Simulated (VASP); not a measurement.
Output of a VASP run:

### OSZICAR
```
       N       E                     dE             d eps       ncg     rms          rms(c)
DAV:   1     0.362019944331E+03    0.36202E+03   -0.16999E+04   520   0.141E+03
DAV:   2     0.305362244815E+02   -0.33148E+03   -0.32449E+03   622   0.317E+02
DAV:   3    -0.162212589247E+02   -0.46757E+02   -0.45866E+02   616   0.133E+02
DAV:   4    -0.181387601052E+02   -0.19175E+01   -0.19104E+01   636   0.306E+01
DAV:   5    -0.181828116557E+02   -0.44052E-01   -0.43858E-01   688   0.436E+00    0.602E+00
DAV:   6    -0.178412945672E+02    0.34152E+00   -0.70606E-01   738   0.471E+00    0.373E+00
DAV:   7    -0.178020009530E+02    0.39294E-01   -0.28699E-01   718   0.255E+00    0.975E-01
DAV:   8    -0.177993965725E+02    0.26044E-02   -0.32300E-02   632   0.130E+00    0.198E-01
DAV:   9    -0.177992197178E+02    0.17685E-03   -0.20982E-03   718   0.319E-01    0.703E-02
DAV:  10    -0.177992312587E+02   -0.11541E-04   -0.16375E-04   718   0.693E-02    0.341E-02
DAV:  11    -0.177992319640E+02   -0.70529E-06   -0.40300E-05   726   0.402E-02    0.877E-03
DAV:  12    -0.177992317767E+02    0.18728E-06   -0.39416E-06   552   0.121E-02
   1 F= -.17799232E+02 E0= -.17798629E+02  d E =-.177992E+02
       N       E                     dE             d eps       ncg     rms          rms(c)
DAV:   1    -0.178221601622E+02   -0.22928E-01   -0.46644E-01   698   0.648E+00    0.785E-01
DAV:   2    -0.178043858665E+02    0.17774E-01   -0.33263E-02   676   0.184E+00    0.311E-01
DAV:   3    -0.178007956945E+02    0.35902E-02   -0.12260E-02   696   0.936E-01    0.105E-01
DAV:   4    -0.178006572951E+02    0.13840E-03   -0.28341E-04   704   0.125E-01    0.775E-02
DAV:   5    -0.178005851870E+02    0.72108E-04   -0.77917E-05   714   0.718E-02    0.191E-02
DAV:   6    -0.178005826465E+02    0.25405E-05   -0.97190E-06   592   0.295E-02    0.249E-03
DAV:   7    -0.178005825920E+02    0.54524E-07   -0.25816E-07   306   0.395E-03
   2 F= -.17800583E+02 E0= -.17799971E+02  d E =-.135082E-02
```

OUTCAR:
```
------------------------ aborting loop because EDIFF is reached ----------------------------------------
  FORCE on cell =-STRESS in cart. coord.  units (eV):
  Direction    XX          YY          ZZ          XY          YZ          ZX
  --------------------------------------------------------------------------------------
  Total        0.0436903      0.0436903      0.0436903     -0.0000000      0.0000000     -0.0000000
  in kB        0.3834652      0.3834652      0.3834652     -0.0000000      0.0000000     -0.0000000
  external PRESSURE =       0.3834652 kB  Pullay stress =       0.0000000 kB
  volume of cell :      182.54
      direct lattice vectors                 reciprocal lattice vectors
     5.672699848  0.000000000  0.000000000     0.176282904  0.000000000  0.000000000
     0.000000000  5.672699848  0.000000000    -0.000000000  0.176282904  0.000000000
     0.000000000 -0.000000000  5.672699848    -0.000000000 -0.000000000  0.176282904
  FREE ENERGIE OF THE ION-ELECTRON SYSTEM (eV)
  ---------------------------------------------------
  free  energy   TOTEN  =       -17.8005825920 eV

  energy  without entropy=      -17.7993589358  energy(sigma->0) =      -17.79997076

 reached required accuracy - stopping structural energy minimisation
```
(Selected blocks of OUTCAR.)

File POSCAR:
```
CsSnBr3
1
    5.6572859945     0.0000000000     0.0000000000
    0.0000000000     5.6572859945     0.0000000000
    0.0000000000    -0.0000000000     5.6572859945
Cs Sn Br
1 1 3
Direct
  0.0000000000   0.0000000000   0.0000000000
  0.5000000000   0.5000000000   0.5000000000
  0.5000000000   0.0000000000   0.5000000000
  0.0000000000   0.5000000000   0.5000000000
  0.5000000000   0.5000000000   0.0000000000
```

Task: Reconstruct the remaining input files.

Result: This is not unique; one that fits is the input of the run itself, LDA (Ceperley-Alder, Perdew-Zunger), plane waves, VASP's LDA PAW potentials (set 64).

**KPOINTS**
```
kpoints
0
gamma
 4 4 4
0 0 0
```

INCAR:
```
SYSTEM = CsSnBr3
PREC = Accurate; ENCUT = 400; LREAL = .False.
LASPH = .True.
EDIFF = 1E-6; NELM = 100; ALGO = Normal
LMAXMIX = 4
ISMEAR = 0; SIGMA = 0.05
IBRION = 2; NSW = 60; ISIF = 3
EDIFFG = -0.02
LWAVE = .False.; LCHARG = .False.
```

POTCAR, in this order: Cs_sv Sn_d Br (LDA.64 set). Program: vasp_std.

The structure comes from a computed database's CsSnBr3 entry (Pm-3m); how it stands against other phases isn't given here. This run relaxes it. Symmetry was kept, so distortions that lower it aren't found. The start is the result of an earlier pass.
